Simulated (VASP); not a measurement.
Method: PBE GGA with D3 dispersion (Becke-Johnson damping), VASP's PBE PAW potentials (set 64) (plane waves; VASP).

VASP input:

INCAR:
```
LREAL  =  .FALSE.
ISMEAR  =  0   ! Gaussian
NSW  =  30   ! most ionic steps
ALGO  =  Normal
IVDW  =  12
LMAXMIX  =  6   ! l cut-off of mixed one-centre charges
LCHARG  =  .FALSE.
LASPH  =  .TRUE.   ! aspherical one-centre terms
ENCUT  =  400   ! plane-wave cut-off (eV)
NELM  =  100   ! most electronic steps
IBRION  =  2
LWAVE  =  .FALSE.
SIGMA  =  0.05
PREC  =  Accurate
SYSTEM  =  HfS2 monolayer
ISIF  =  2   ! forces and stress, cell fixed
EDIFFG  =  -0.02   ! ionic stop
EDIFF  =  1E-6   ! SCF stop (eV)
GGA  =  PE
```

### KPOINTS
```
Automatic mesh
0
Gamma
 12 12 1
0 0 0
```

POSCAR:
```
HfS2 monolayer
1.0
  3.4714486996   0.0000000000   0.0000000000
 -1.7357243498   3.0063625700   0.0000000000
  0.0000000000   0.0000000000  19.0708521307
S Hf
2 1
Direct
  0.6666670000   0.3333330000   0.4238775655
  0.3333330000   0.6666670000   0.5761224345
  1.0000000000   1.0000000000   0.5000000000
```

POTCAR, in this order: S Hf_pv (PBE.64 set). Program: vasp_std.

Output of the run:

**OUTCAR**
```
 ion  position               nearest neighbor table
   1  0.667  0.333  0.424-   3 2.47   3 2.47   3 2.47
   2  0.333  0.667  0.576-   3 2.47   3 2.47   3 2.47
   3  0.000  0.000  0.500-   1 2.47   2 2.47   2 2.47   1 2.47   1 2.47   2 2.47
  LATTYP: Found a hexagonal cell.
 ALAT       =     3.4714486996
 C/A-ratio  =     5.4936292542
 Subroutine PRICEL returns:
 Original cell was already a primitive cell.
 Subroutine GETGRP returns: Found 12 space group operations
The static configuration has the point symmetry D_3d.
The dynamic configuration has the point symmetry D_3d.
 Subroutine INISYM returns: Found 12 space group operations
 Subroutine IBZKPT returns following result:
 Found     19 irreducible k-points:

 Following reciprocal coordinates:
            Coordinates               Weight
  0.000000  0.000000  0.000000      1.000000
  0.083333  0.000000  0.000000      6.000000
  0.166667  0.000000  0.000000      6.000000
  0.250000  0.000000  0.000000      6.000000
  0.333333  0.000000  0.000000      6.000000
  0.416667  0.000000  0.000000      6.000000
  0.500000  0.000000  0.000000      3.000000
  0.083333  0.083333  0.000000      6.000000
  0.166667  0.083333  0.000000     12.000000
  0.250000  0.083333  0.000000     12.000000
  0.333333  0.083333  0.000000     12.000000
  0.416667  0.083333  0.000000     12.000000
  0.166667  0.166667  0.000000      6.000000
  0.250000  0.166667  0.000000     12.000000
  0.333333  0.166667  0.000000     12.000000
  0.416667  0.166667  0.000000      6.000000
  0.250000  0.250000  0.000000      6.000000
  0.333333  0.250000  0.000000     12.000000
  0.333333  0.333333  0.000000      2.000000
   k-points           NKPTS =     19   k-points in BZ     NKDIM =     19   number of bands    NBANDS=     15
   number of dos      NEDOS =    301   number of ions     NIONS =      3
   total plane-waves  NPLWV =  72576
   dimension x,y,z NGX =    24 NGY =   24 NGZ =  126
   dimension x,y,z NGXF=    48 NGYF=   48 NGZF=  252
   ions per type =               2   1
   PREC   = accura    normal or accurate (medium, high low for compatibility)
   ISTART =      0    job   : 0-new  1-cont  2-samecut
   ICHARG =      2    charge: 1-file 2-atom 10-const
   ISPIN  =      1    spin polarized calculation?
   LNONCOLLINEAR =      F non collinear calculations
   LSORBIT =      F    spin-orbit coupling
   INIWAV =      1    electr: 0-lowe 1-rand  2-diag
   ENCUT  =  400.0 eV  29.40 Ry    5.42 a.u.   5.66  5.66 31.10*2*pi/ulx,y,z
   NELM   =    100;   NELMIN=  2; NELMDL= -5     # of ELM steps
   EDIFF  = 0.1E-05   stopping-criterion for ELM
   LREAL  =      F    real-space projection
   NLSPLINE    = F    spline interpolate recip. space projectors
   LMAXMIX     =    6 max onsite mixed and CHGCAR
   VOSKOWN=      0    Vosko Wilk Nusair interpolation
   EDIFFG = -.2E-01   stopping-criterion for IOM
   NSW    =     30    number of steps for IOM
   NBLOCK =      1;   KBLOCK =     30    inner block; outer block
   IBRION =      2    ionic relax: 0-MD 1-quasi-New 2-CG
   NFREE  =      1    steps in history (QN), initial steepest desc. (CG)
   ISIF   =      2    stress and relaxation
   ISYM   =      2    0-nonsym 1-usesym 2-fastsym
   TEIN   =    0.0    initial temperature
   TEBEG  =    0.0;   TEEND  =   0.0 temperature during run
   SMASS  =  -3.00    Nose mass-parameter (am)
   PSTRESS=    0.0 pullay stress
   NELECT =      22.0000    total number of electrons
   EFERMI =   0.00;   METHOD = LEGACY
   ISMEAR =     0;   SIGMA  =   0.05  broadening in eV -4-tet -1-fermi 0-gaus
   IALGO  =     38    algorithm
   LDIAG  =      T    sub-space diagonalisation (order eigenvalues)
   IMIX   =      4    mixing-type and parameters
     AMIX     =   0.40;   BMIX     =  1.00
...
```

**OSZICAR**
```
       N       E                     dE             d eps       ncg     rms          rms(c)
DAV:   1     0.960479742768E+02    0.96048E+02   -0.92973E+03   722   0.922E+02
DAV:   2    -0.142758164362E+02   -0.11032E+03   -0.10839E+03   769   0.189E+02
DAV:   3    -0.241102125843E+02   -0.98344E+01   -0.97086E+01   773   0.571E+01
DAV:   4    -0.242687823550E+02   -0.15857E+00   -0.15824E+00   808   0.858E+00
DAV:   5    -0.242738525215E+02   -0.50702E-02   -0.50696E-02   804   0.144E+00    0.595E+01
DAV:   6    -0.228160942322E+02    0.14578E+01   -0.43968E+00   724   0.112E+01    0.418E+01
DAV:   7    -0.227906546954E+02    0.25440E-01   -0.23530E+00   766   0.955E+00    0.712E+00
DAV:   8    -0.226865767572E+02    0.10408E+00   -0.48492E-01   689   0.454E+00    0.257E+00
DAV:   9    -0.226844762788E+02    0.21005E-02   -0.45644E-02   864   0.135E+00    0.548E-01
DAV:  10    -0.226839820657E+02    0.49421E-03   -0.38777E-03   759   0.361E-01    0.418E-01
DAV:  11    -0.226833260470E+02    0.65602E-03   -0.12753E-03   787   0.194E-01    0.187E-01
DAV:  12    -0.226833621283E+02   -0.36081E-04   -0.12510E-04   787   0.647E-02    0.109E-01
DAV:  13    -0.226835701945E+02   -0.20807E-03   -0.19069E-04   724   0.687E-02    0.756E-02
DAV:  14    -0.226838110886E+02   -0.24089E-03   -0.10798E-04   710   0.475E-02    0.223E-02
DAV:  15    -0.226839234745E+02   -0.11239E-03   -0.12293E-05   731   0.159E-02    0.267E-02
DAV:  16    -0.226839566224E+02   -0.33148E-04   -0.22492E-06   684   0.552E-03    0.131E-02
DAV:  17    -0.226839984235E+02   -0.41801E-04   -0.47672E-06   691   0.828E-03    0.925E-03
DAV:  18    -0.226840166906E+02   -0.18267E-04   -0.58182E-07   572   0.292E-03    0.636E-03
DAV:  19    -0.226840447804E+02   -0.28090E-04   -0.21423E-06   645   0.434E-03    0.209E-03
DAV:  20    -0.226840512319E+02   -0.64515E-05   -0.20617E-07   649   0.178E-03    0.112E-03
DAV:  21    -0.226840550673E+02   -0.38354E-05   -0.16918E-07   593   0.118E-03    0.842E-04
DAV:  22    -0.226840562048E+02   -0.11375E-05   -0.35085E-08   586   0.579E-04    0.633E-04
DAV:  23    -0.226840564645E+02   -0.25966E-06   -0.75213E-09   516   0.284E-04
   1 F= -.23436269E+02 E0= -.23436269E+02  d E =-.234363E+02
       N       E                     dE             d eps       ncg     rms          rms(c)
DAV:   1    -0.227284444765E+02   -0.44388E-01   -0.43100E+00   570   0.107E+01    0.305E+00
DAV:   2    -0.227430528173E+02   -0.14608E-01   -0.19661E-01   731   0.275E+00    0.172E+00
DAV:   3    -0.227422577591E+02    0.79506E-03   -0.64634E-03   766   0.532E-01    0.528E-01
DAV:   4    -0.227422654455E+02   -0.76864E-05   -0.12978E-03   745   0.200E-01    0.188E-01
DAV:   5    -0.227422838038E+02   -0.18358E-04   -0.67255E-05   752   0.518E-02    0.438E-02
DAV:   6    -0.227422946178E+02   -0.10814E-04   -0.21101E-05   808   0.272E-02    0.300E-02
DAV:   7    -0.227423039851E+02   -0.93673E-05   -0.57845E-06   780   0.123E-02    0.138E-02
DAV:   8    -0.227423088086E+02   -0.48235E-05   -0.99541E-07   600   0.597E-03    0.584E-03
DAV:   9    -0.227423145446E+02   -0.57360E-05   -0.27629E-07   621   0.276E-03    0.145E-03
DAV:  10    -0.227423194971E+02   -0.49525E-05   -0.20923E-07   628   0.182E-03    0.610E-04
DAV:  11    -0.227423248186E+02   -0.53215E-05   -0.33137E-07   565   0.162E-03    0.557E-04
DAV:  12    -0.227423269622E+02   -0.21436E-05   -0.13741E-07   607   0.101E-03    0.175E-04
DAV:  13    -0.227423275338E+02   -0.57157E-06   -0.32074E-08   502   0.527E-04
   2 F= -.23487599E+02 E0= -.23487599E+02  d E =-.513294E-01
       N       E                     dE             d eps       ncg     rms          rms(c)
DAV:   1    -0.227478469246E+02   -0.55200E-02   -0.84586E-01   570   0.470E+00    0.132E+00
DAV:   2    -0.227507319717E+02   -0.28850E-02   -0.39288E-02   717   0.123E+00    0.756E-01
DAV:   3    -0.227505861995E+02    0.14577E-03   -0.10634E-03   766   0.221E-01    0.270E-01
DAV:   4    -0.227505819552E+02    0.42443E-05   -0.22103E-04   752   0.803E-02    0.839E-02
DAV:   5    -0.227505861764E+02   -0.42213E-05   -0.97589E-06   752   0.202E-02    0.185E-02
DAV:   6    -0.227505891599E+02   -0.29835E-05   -0.43808E-06   773   0.121E-02    0.134E-02
DAV:   7    -0.227505915024E+02   -0.23425E-05   -0.96511E-07   600   0.524E-03    0.675E-03
DAV:   8    -0.227505930761E+02   -0.15737E-05   -0.17897E-07   537   0.284E-03    0.296E-03
DAV:   9    -0.227505949400E+02   -0.18639E-05   -0.77178E-08   544   0.150E-03    0.733E-04
DAV:  10    -0.227505965756E+02   -0.16355E-05   -0.57046E-08   572   0.975E-04    0.330E-04
DAV:  11    -0.227505977866E+02   -0.12111E-05   -0.42116E-08   523   0.657E-04    0.225E-04
DAV:  12    -0.227505985952E+02   -0.80855E-06   -0.41513E-08   523   0.543E-04
   3 F= -.23492754E+02 E0= -.23492754E+02  d E =-.564843E-01
```

OUTCAR:
```
------------------------ aborting loop because EDIFF is reached ----------------------------------------
 Edisp (eV)   -0.74215
  FORCE on cell =-STRESS in cart. coord.  units (eV):
  Direction    XX          YY          ZZ          XY          YZ          ZX
  --------------------------------------------------------------------------------------
  Total       2.91399     2.91399    -0.04105    -0.00000     0.00000    -0.00000
  in kB      23.45719    23.45719    -0.33044    -0.00000     0.00000    -0.00000
  external pressure =       15.53 kB  Pullay stress =        0.00 kB
  volume of cell :      199.03
      direct lattice vectors                 reciprocal lattice vectors
     3.471448700  0.000000000  0.000000000     0.288064173  0.166313939  0.000000000
    -1.735724350  3.006362570  0.000000000     0.000000000  0.332627877  0.000000000
     0.000000000  0.000000000 19.070852131     0.000000000  0.000000000  0.052436042
 POSITION                                       TOTAL-FORCE (eV/Angst)
 -----------------------------------------------------------------------------------
      1.73573      1.00212      8.02048         0.000000      0.000000      0.002779
     -0.00000      2.00424     11.05037        -0.000000      0.000000     -0.002779
      0.00000      0.00000      9.53543         0.000000      0.000000      0.000000
 -----------------------------------------------------------------------------------
    total drift:                                0.000000      0.000000      0.000000
  FREE ENERGIE OF THE ION-ELECTRON SYSTEM (eV)
  ---------------------------------------------------
  free  energy   TOTEN  =       -23.4927535002 eV

  energy  without entropy=      -23.4927535002  energy(sigma->0) =      -23.49275350

 reached required accuracy - stopping structural energy minimisation
```
(Selected blocks of OUTCAR.)

File CONTCAR:
```
HfS2 monolayer
   1.00000000000000
     3.4714486995999998    0.0000000000000000    0.0000000000000000
    -1.7357243497999999    3.0063625699999998    0.0000000000000000
     0.0000000000000000    0.0000000000000000   19.0708521307000005
  S               Hf
     2     1
Direct
     0.6666669999999968    0.3333330000000032    0.4205622412749820
     0.3333330000000032    0.6666669999999968    0.5794377587250179
     0.0000000000000000    0.0000000000000000    0.5000000000000000
```

The cell holds a wide vacuum, so values per volume refer to the whole cell.

The cell is a sheet with vacuum, built from a generated structure.
